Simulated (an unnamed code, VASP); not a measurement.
# Cross-check of TeMoS between VASP and the unnamed code, part 2 of 2

One calculation is typed for both programs; each brings its own data sets. How far apart do they land? The structure shown is the start of the unnamed-code relaxation below; VASP solves that cell, so the two are compared at the walk's first step.

VASP 6.6.1 and the unnamed code.

So far: The starting structure; the unnamed code: relaxation, PBE with D3(BJ); VASP: single point, PBE with D3(BJ), start cell, pair 1.

### Step 4. Differences

Known differences besides the potentials themselves: the unnamed code cuts the interaction across the vacuum, VASP repeats the sheet with a dipole correction (LDIPOL); the data sets hold 72 valence electrons in the unnamed code (on its PAW soft_1 files) and 52 in VASP; the cutoff is 420 eV in the unnamed code and 400 eV in VASP. Total energies have different zeros and are not compared.

Forces (eV/Å; atoms numbered as in POSCAR):

```tsv
atom	unnamed code x, y, z	VASP x, y, z
Mo1	0.000, 0.000, 5.276	0.000, 0.000, 5.308
Mo2	0.000, 0.000, -5.276	0.000, 0.000, -5.308
S3	0.000, 0.000, -2.704	0.000, 0.000, -2.708
S4	0.000, 0.000, 2.704	0.000, 0.000, 2.708
Te5	0.000, 0.000, -2.942	0.000, 0.000, -2.973
Te6	0.000, 0.000, 2.942	0.000, 0.000, 2.973
```

The forces differ by 15 meV/Å r.m.s., which is 0.7 % of the r.m.s. force of 2.220 eV/Å (both taken over all components). Where the cell holds vacuum, a pressure given here is an average over it and none of the material.

### Step 5. The unnamed code: relaxation, PBE with D3(BJ)

The two programs are compared at the cell with which this relaxation starts, whose forces are those of its first step.

The structure compared here is the start of the unnamed-code relaxation; VASP solves that cell, so the two are compared at the walk's first step.

Input file input.yaml:

```yaml
crystal:
  lattice:
    - [3.3675, 0.0, 0.0]
    - [-1.68375, 2.9163405472, 0.0]
    - [0.0, 0.0, 47.0]
  atoms:
    - { symbol: Mo, position: [0.3333333333, 0.6666666667, 0.4305319149] }
    - { symbol: S, position: [0.6666666667, 0.3333333333, 0.4664893617] }
    - { symbol: Te, position: [0.6666666667, 0.3333333333, 0.3945744681] }
    - { symbol: Mo, position: [0.3333333333, 0.6666666667, 0.5694680851] }
    - { symbol: S, position: [0.0, 0.0, 0.6054255319] }
    - { symbol: Te, position: [0.0, 0.0, 0.5335106383] }
  periodic: [true, true, false]
kpoints:
  mp_grid: { grid: [9, 9, 1] }
hamiltonian:
  xc: pbe
  dispersion: d3bj
  pseudopotentials: { kind: paw, paw: { folder: soft_1 } }
scf:
  occupations: { method: fermi_dirac, width: 0.02 }
relax:
  f_tol: 0.01
  max_steps: 100
  cell: {}
output:
  write_density: true
  write_potential: true
  elf: true
  volumetric_format: npy
```

Launch:

```sh
$ dft run input.yaml --threads 8 --pin off --max-ram 17510MiB --backend cpu --events-out ev --progress --plain --runs-dir out
```

Numbers of over 12 decimals in the logs are rounded to 6 here.

What it wrote:

```text
[...]
Crystal: 6 atoms, lattice volume = 461.577 Å³
Basis set: ecut = 420 eV, 9073 PW (Γ), exchange–correlation on 48×48×640 points (8 copies of the dense FFT grid, shifted against one another)
Bands: 44, of which v1, the nominal top of the filled ones, is band 36 counted from 1 (35 counted from 0)
Symmetry: 6 space group operations
[...]
k-points: 12 of 81 (time reversal used)
[...]
- [3.328381, 2.8954205465250094e-18, 0]
    - [-1.664190, 2.882462, 0]
    - [0, 0, 47.0]
  atoms:
    - { symbol: Mo, position: [0.333333, 0.666667, 0.433944] }
    - { symbol: S, position: [0.666667, 0.333333, 0.465299] }
    - { symbol: Te, position: [0.666667, 0.333333, 0.393294] }
    - { symbol: Mo, position: [0.333333, 0.666667, 0.572201] }
    - { symbol: S, position: [-9.191379041296415e-19, 0, 0.603646] }
    - { symbol: Te, position: [-9.787011811224934e-19, 0, 0.531616] }
[key lines of the parts left out:]
SCF converged after 9 iterations
Free energy (F): -25681.856887 eV
Fermi energy:    -4.572878 eV
P = ½ c Tr σ = 0.0142 N/m
```

The job ended after 37 s (8 threads of Arm Neoverse V1, shared host; peak memory 1.2 GiB).

### Step 6. VASP: single point, PBE with D3(BJ), start cell, pair 2

The same cell, functional, mesh and smearing now go to VASP, with its own data sets.

Input file INCAR:

```
SYSTEM = TeMoS
PREC = Accurate
ENCUT = 400
EDIFF = 1E-06
NELM = 120
ISMEAR = -1
SIGMA = 0.02
LREAL = .FALSE.
ALGO = Normal
GGA = PE
IVDW = 12
NBANDS = 32
LASPH = .TRUE.
LORBIT = 11
LWAVE = .FALSE.
LCHARG = .FALSE.
ISIF = 2
LDIPOL = .TRUE.
IDIPOL = 3
DIPOL = 0.5 0.5 0.5
LVHAR = .TRUE.
GGA_COMPAT = .FALSE.
EFERMI = MIDGAP
NELMDL = -8
KPAR = 2
```

Input file POSCAR:

```
TeMoS
1.0
    3.3675000000      0.0000000000      0.0000000000
   -1.6837500000      2.9163410000      0.0000000000
    0.0000000000      0.0000000000     47.0000000000
Mo S Te
2 2 2
Direct
    0.3333332762      0.6666665524      0.4305319149
    0.3333332762      0.6666665524      0.5694680851
    0.6666667238      0.3333334476      0.4664893617
    0.0000000000      0.0000000000      0.6054255319
    0.6666667238      0.3333334476      0.3945744681
    0.0000000000      0.0000000000      0.5335106383
```

Input file KPOINTS:

```
Automatic mesh
0
Gamma
9 9 1
0 0 0
```

PAW data sets: Mo_sv, S and Te (PBE family, release 64).

Launch:

```sh
$ mpirun -np 2 vasp_std
```

What it wrote:

```text
[... set-up lines as in an earlier step ...]
 entering main loop
       N       E                     dE             d eps       ncg     rms          rms(c)
DAV:   1     0.372399079471E+03    0.37240E+03   -0.22504E+04  1024   0.101E+03
DAV:   2    -0.568685956958E+01   -0.37809E+03   -0.37178E+03  1056   0.257E+02
DAV:   3    -0.393374271497E+02   -0.33651E+02   -0.33368E+02   944   0.717E+01
DAV:   4    -0.403785967661E+02   -0.10412E+01   -0.10354E+01  1072   0.131E+01
[...]
DAV:  29    -0.382856803146E+02   -0.28592E-05   -0.33019E-08   456   0.720E-04    0.459E-04
DAV:  30    -0.382856827665E+02   -0.24519E-05   -0.63275E-08   504   0.568E-04    0.216E-04
DAV:  31    -0.382856832999E+02   -0.53342E-06   -0.73188E-09   432   0.262E-04
   1 F= -.40769645E+02 E0= -.40769645E+02  d E =-.257205E-09
```

OUTCAR, selected parts (step 6):

```text
 Edisp (eV)   -2.48396

  Total       0.31601     0.31601     1.47064     0.00000    -0.00000     0.00000
  in kB       1.09691     1.09691     5.10473     0.00000    -0.00000     0.00000
  external pressure =        2.43 kB  Pullay stress =        0.00 kB

 POSITION                                       TOTAL-FORCE (eV/Angst)
 -----------------------------------------------------------------------------------
      0.00000      1.94423     20.23500        -0.000000     -0.000000      5.363270
      0.00000      1.94423     26.76500         0.000000      0.000000      5.282213
      1.68375      0.97211     21.92500         0.000000      0.000000     -2.325808
      0.00000      0.00000     28.45500         0.000000     -0.000000     -2.371374
      1.68375      0.97211     18.54500         0.000000     -0.000000     -2.974268
      0.00000      0.00000     25.07500         0.000000     -0.000000     -2.974034
 -----------------------------------------------------------------------------------
    total drift:                               -0.000000      0.001023      0.000100

  FREE ENERGIE OF THE ION-ELECTRON SYSTEM (eV)
  ---------------------------------------------------
  free  energy   TOTEN  =       -40.7696451134 eV

  energy  without entropy=      -40.7696451131  energy(sigma->0) =      -40.76964511

[... 1 part as in an earlier step ...]

[... 2 further parts left out ...]
[key lines of the parts left out:]
E-fermi :  -1.1948
```

### Step 7. Side by side

What differs besides the data sets and the points named for the pairs above, as far as they apply: the data sets hold 72 valence electrons in the unnamed code (on its PAW soft_1 files) and 52 in VASP. Total energies have different zeros and are not compared.

Forces (eV/Å; atoms numbered as in POSCAR):

```tsv
atom	unnamed code x, y, z	VASP x, y, z
Mo1	0.000, 0.000, 5.333	0.000, 0.000, 5.363
Mo2	0.000, 0.000, 5.250	0.000, 0.000, 5.282
S3	0.000, 0.000, -2.325	0.000, 0.000, -2.326
S4	0.000, 0.000, -2.370	0.000, 0.000, -2.371
Te5	0.000, 0.000, -2.944	0.000, 0.000, -2.974
Te6	0.000, 0.000, -2.944	0.000, 0.000, -2.974
```

The forces differ by 14 meV/Å r.m.s., which is 0.7 % of the r.m.s. force of 2.178 eV/Å (both taken over all components). Where the cell holds vacuum, a pressure given here is an average over it and none of the material.

### Step 8. The unnamed code: relaxation, PBE with D3(BJ)

The two programs are compared at the cell with which this relaxation starts, whose forces are those of its first step.

The structure compared here is the start of the unnamed-code relaxation; VASP solves that cell, so the two are compared at the walk's first step.

input.yaml, the sections that differ from step 5:

```yaml
crystal:
  lattice:
    - [3.3675, 0.0, 0.0]
    - [-1.68375, 2.9163405472, 0.0]
    - [0.0, 0.0, 47.0]
  atoms:
    - { symbol: Mo, position: [0.3333333333, 0.6666666667, 0.4305319149] }
    - { symbol: S, position: [0.6666666667, 0.3333333333, 0.4664893617] }
    - { symbol: Te, position: [0.6666666667, 0.3333333333, 0.3945744681] }
    - { symbol: Mo, position: [0.0, 0.0, 0.5694680851] }
    - { symbol: S, position: [0.3333333333, 0.6666666667, 0.6054255319] }
    - { symbol: Te, position: [0.3333333333, 0.6666666667, 0.5335106383] }
  periodic: [true, true, false]
# kpoints, hamiltonian, scf, relax, output: as in step 5
```

Launch:

```sh
$ dft run input.yaml --threads 8 --pin off --max-ram 17510MiB --backend cpu --events-out ev --progress --plain --runs-dir out
```

What it wrote:

```text
[...]
Crystal: 6 atoms, lattice volume = 461.577 Å³
Basis set: ecut = 420 eV, 9073 PW (Γ), exchange–correlation on 48×48×640 points (8 copies of the dense FFT grid, shifted against one another)
Bands: 44, of which v1, the nominal top of the filled ones, is band 36 counted from 1 (35 counted from 0)
Symmetry: 6 space group operations
[...]
k-points: 12 of 81 (time reversal used)
[...]
- [3.327550, 2.956890589611815e-18, 0]
    - [-1.663775, 2.881743, 0]
    - [0, 0, 47.0]
  atoms:
    - { symbol: Mo, position: [0.333333, 0.666667, 0.434092] }
    - { symbol: S, position: [0.666667, 0.333333, 0.465492] }
    - { symbol: Te, position: [0.666667, 0.333333, 0.393478] }
    - { symbol: Mo, position: [-1.7171028051101245e-17, -3.392348130790116e-17, 0.572048] }
    - { symbol: S, position: [0.333333, 0.666667, 0.603462] }
    - { symbol: Te, position: [0.333333, 0.666667, 0.531428] }
[key lines of the parts left out:]
SCF converged after 7 iterations
Free energy (F): -25681.870456 eV
Fermi energy:    -4.565156 eV
P = ½ c Tr σ = -0.0016 N/m
```

Elapsed: 35 s, on 8 threads of Arm Neoverse V1, shared host; peak memory 1.2 GiB.

### Step 9. VASP: single point, PBE with D3(BJ), start cell, pair 3

The same cell, functional, mesh and smearing now go to VASP, with its own data sets.

INCAR: that of step 6 with these lines changed.

```diff
@@ -22,3 +22,2 @@
 GGA_COMPAT = .FALSE.
-EFERMI = MIDGAP
 NELMDL = -8
```

Input file POSCAR:

```
TeMoS
1.0
    3.3675000000      0.0000000000      0.0000000000
   -1.6837500000      2.9163410000      0.0000000000
    0.0000000000      0.0000000000     47.0000000000
Mo S Te
2 2 2
Direct
    0.3333332762      0.6666665524      0.4305319149
    0.0000000000      0.0000000000      0.5694680851
    0.6666667238      0.3333334476      0.4664893617
    0.3333332762      0.6666665524      0.6054255319
    0.6666667238      0.3333334476      0.3945744681
    0.3333332762      0.6666665524      0.5335106383
```

KPOINTS is that of step 6.

Launch:

```sh
$ mpirun -np 2 vasp_std
```

What it wrote:

```text
[... set-up lines as in an earlier step ...]
 entering main loop
       N       E                     dE             d eps       ncg     rms          rms(c)
DAV:   1     0.397827664971E+03    0.39783E+03   -0.22217E+04   992   0.101E+03
DAV:   2    -0.384928989525E+01   -0.40168E+03   -0.39559E+03  1080   0.262E+02
DAV:   3    -0.393145750626E+02   -0.35465E+02   -0.35199E+02   952   0.740E+01
DAV:   4    -0.404022967023E+02   -0.10877E+01   -0.10812E+01  1088   0.136E+01
[...]
DAV:  28    -0.383100057333E+02   -0.11443E-05   -0.16757E-08   480   0.539E-04    0.399E-04
DAV:  29    -0.383100116831E+02   -0.59498E-05   -0.13167E-07   568   0.927E-04    0.260E-04
DAV:  30    -0.383100126666E+02   -0.98347E-06   -0.21395E-08   488   0.473E-04
   1 F= -.40793645E+02 E0= -.40793645E+02  d E =-.680348E-09
```

From OUTCAR (step 9):

```text
 Edisp (eV)   -2.48363

  Total       0.20899     0.20899     1.36491     0.00000     0.00000    -0.00000
  in kB       0.72543     0.72543     4.73774     0.00000     0.00000    -0.00000
  external pressure =        2.06 kB  Pullay stress =        0.00 kB

 POSITION                                       TOTAL-FORCE (eV/Angst)
 -----------------------------------------------------------------------------------
      0.00000      1.94423     20.23500        -0.000000     -0.000000      5.288460
      0.00000      0.00000     26.76500         0.000000     -0.000000      5.281909
      1.68375      0.97211     21.92500        -0.000000      0.000000     -2.246977
      0.00000      1.94423     28.45500         0.000000     -0.000000     -2.373272
      1.68375      0.97211     18.54500         0.000000      0.000000     -2.941667
      0.00000      1.94423     25.07500        -0.000000     -0.000000     -3.008453
 -----------------------------------------------------------------------------------
    total drift:                               -0.000000      0.000651      0.000322

  FREE ENERGIE OF THE ION-ELECTRON SYSTEM (eV)
  ---------------------------------------------------
  free  energy   TOTEN  =       -40.7936452797 eV

  energy  without entropy=      -40.7936452790  energy(sigma->0) =      -40.79364528

[... 2 parts as in an earlier step ...]

[... 1 further part left out ...]
[key lines of the parts left out:]
E-fermi :  -1.1966
```

### Step 10. Differences

What differs besides the data sets and the points named for the pairs above, as far as they apply: the data sets hold 72 valence electrons in the unnamed code (on its PAW soft_1 files) and 52 in VASP. Total energies have different zeros and are not compared.

Forces (eV/Å; atoms numbered as in POSCAR):

```tsv
atom	unnamed code x, y, z	VASP x, y, z
Mo1	0.000, 0.000, 5.259	0.000, 0.000, 5.288
Mo2	0.000, 0.000, 5.250	0.000, 0.000, 5.282
S3	0.000, 0.000, -2.246	0.000, 0.000, -2.247
S4	0.000, 0.000, -2.372	0.000, 0.000, -2.373
Te5	0.000, 0.000, -2.912	0.000, 0.000, -2.942
Te6	0.000, 0.000, -2.979	0.000, 0.000, -3.008
```

The forces differ by 14 meV/Å r.m.s., which is 0.7 % of the r.m.s. force of 2.163 eV/Å (both taken over all components). Where the cell holds vacuum, a pressure given here is an average over it and none of the material.

### Step 11. Results

```json
{"r.m.s. force difference (single point, PBE with D3(BJ), start cell, pair 1)": "0.66 % of the r.m.s. force", "r.m.s. force difference (single point, PBE with D3(BJ), start cell, pair 2)": "0.66 % of the r.m.s. force", "r.m.s. force difference (single point, PBE with D3(BJ), start cell, pair 3)": "0.66 % of the r.m.s. force"}
```

What this shows: The r.m.s. force difference is 0.66 % of the r.m.s. force (single point, PBE with D3(BJ), start cell, pair 2), within the 3 % picked in this series as the mark of a large difference. The data sets hold unlike numbers of valence electrons (72 in the unnamed code and 52 in VASP), so part of the differences may come from the potentials. 3 further pairs of this series are not shown here. Such differences can come from data sets, numerical settings and the points named under the comparisons, not from the functional's error against experiment.

[Lines on the potential files, build, host, timing and source positions are cut from VASP's logs without a mark.]

[Logs are printed without paths, hosts, clocks, repeated set-up lines and the standing remarks that a program may print on its own settings, such as how far it seeks lower states.]

[Hosts, paths, dates, database ids (printed as entryN), source tags and the programs' standing remarks are cut or masked in the printed files.]

[VASP runs that did not converge can be left out without a line of their own.]
